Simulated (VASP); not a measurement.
These are PBE GGA, VASP's PBE PAW potentials (set 64) (plane waves; VASP) values and carry that method's errors.

VASP input:

**POSCAR**
```
Si
1
    0.0000000000     2.7155000000     2.7155000000
    2.7155000000     0.0000000000     2.7155000000
    2.7155000000     2.7155000000     0.0000000000
Si
2
Direct
  0.0037890000  -0.0032940000  -0.0236600000
  0.2462110000   0.2532940000   0.2736600000
```

### INCAR
```
ISMEAR  =  -1
PREC  =  Accurate
LASPH  =  T
ALGO  =  Normal   ! blocked Davidson
ENCUT  =  300
LREAL  =  F   ! projection in real space or not
EDIFF  =  1E-6   ! SCF stop (eV)
SIGMA  =  0.01   ! width (eV)
GGA  =  PE
NELM  =  100   ! most electronic steps
LCHARG  =  F
ISIF  =  2
LWAVE  =  F
SYSTEM  =  Si
```

### KPOINTS
```
Automatic mesh
0
Gamma
7 7 7
0 0 0
```

POTCAR, in this order: Si (PBE.64 set). Program: vasp_std.

The run wrote:

File OSZICAR:
```
       N       E                     dE             d eps       ncg     rms          rms(c)
DAV:   1     0.178211482367E+01    0.17821E+01   -0.24447E+03  2776   0.499E+02
DAV:   2    -0.106433064022E+02   -0.12425E+02   -0.11954E+02  4216   0.656E+01
DAV:   3    -0.107917482891E+02   -0.14844E+00   -0.14844E+00  3456   0.910E+00
DAV:   4    -0.107923115518E+02   -0.56326E-03   -0.56326E-03  4440   0.595E-01
DAV:   5    -0.107923119871E+02   -0.43539E-06   -0.43593E-06  3576   0.128E-02    0.507E+00
DAV:   6    -0.106622391501E+02    0.13007E+00   -0.87158E-02  3280   0.157E+00    0.309E+00
DAV:   7    -0.106036792886E+02    0.58560E-01   -0.16351E-01  3512   0.226E+00    0.207E-01
DAV:   8    -0.106046680780E+02   -0.98879E-03   -0.46549E-03  3088   0.522E-01    0.839E-02
DAV:   9    -0.106048272781E+02   -0.15920E-03   -0.17027E-04  4416   0.105E-01    0.615E-02
DAV:  10    -0.106048612014E+02   -0.33923E-04   -0.32614E-05  3096   0.418E-02    0.106E-02
DAV:  11    -0.106048629776E+02   -0.17761E-05   -0.44086E-06  4104   0.146E-02    0.535E-03
DAV:  12    -0.106048634706E+02   -0.49301E-06   -0.71693E-07  2544   0.661E-03
   1 F= -.10604863E+02 E0= -.10604820E+02  d E =-.859892E-04
```

### OUTCAR
```
------------------------ aborting loop because EDIFF is reached ----------------------------------------
  FORCE on cell =-STRESS in cart. coord.  units (eV):
  Direction    XX          YY          ZZ          XY          YZ          ZX
  --------------------------------------------------------------------------------------
  Total        0.5478944      0.7494069      0.9446999      0.3651910     -1.5213143     -1.1116802
  in kB       21.9193690     29.9811879     37.7941908     14.6100334    -60.8625455    -44.4744963
  external PRESSURE =      29.8982492 kB  Pullay stress =       0.0000000 kB
  volume of cell :       40.05
      direct lattice vectors                 reciprocal lattice vectors
     0.000000000  2.715500000  2.715500000    -0.184128153  0.184128153  0.184128153
     2.715500000  0.000000000  2.715500000     0.184128153 -0.184128153  0.184128153
     2.715500000  2.715500000  0.000000000     0.184128153  0.184128153 -0.184128153
 POSITION                                       TOTAL-FORCE (eV/Angst)
 -----------------------------------------------------------------------------------
      5.35781      2.66154      2.71684         1.960294      1.485791     -0.622732
      1.43094      1.41171      1.35641        -1.960294     -1.485791      0.622732
 -----------------------------------------------------------------------------------
    total drift:                               -0.000000     -0.000000     -0.000000
  FREE ENERGIE OF THE ION-ELECTRON SYSTEM (eV)
  ---------------------------------------------------
  free  energy   TOTEN  =       -10.6048634706 eV

  energy  without entropy=      -10.6047774813  energy(sigma->0) =      -10.60482048
```
(Selected blocks of OUTCAR.)

The structure is a typed Si crystal (Fd-3m). The cell was not relaxed at this level, atoms are displaced from their ideal sites.
